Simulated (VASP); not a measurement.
Here is the system:

```xyz
2
Lattice="1.6958 -3.0075 0.0000 1.8175 3.0778 0.0000 0.0000 0.0000 5.4844" Properties=species:S:1:pos:R:3 pbc="T T T"
Lu     1.7770     1.0494     1.3711
Lu     1.7364    -0.9791     4.1133
```

These are PBE GGA, VASP's PBE PAW potentials (set 64) (plane waves; VASP) values and carry that method's errors. Run with 480 eV cut-off, 12×12×6 Γ-centred mesh, first-order Methfessel-Paxton smearing of 0.10 eV, potentials Lu_3.

Q: Which forces act on the atoms, in eV/Å?

A: 
```
atom      Fx     Fy     Fz
----  ------  -----  -----
Lu1    0.055  0.000  0.000
Lu2   -0.055  0.000  0.000
```

Q: Give the stress tensor in GPa (positive for a compressed cell).

A: 
```
 0.16  -1.41   0.00
-1.41   0.22   0.00
 0.00   0.00   0.02
```
The pressure is its mean diagonal, 0.13 GPa.

The compound is Lu in the hcp structure. This cell was strained or had an atom moved on purpose.
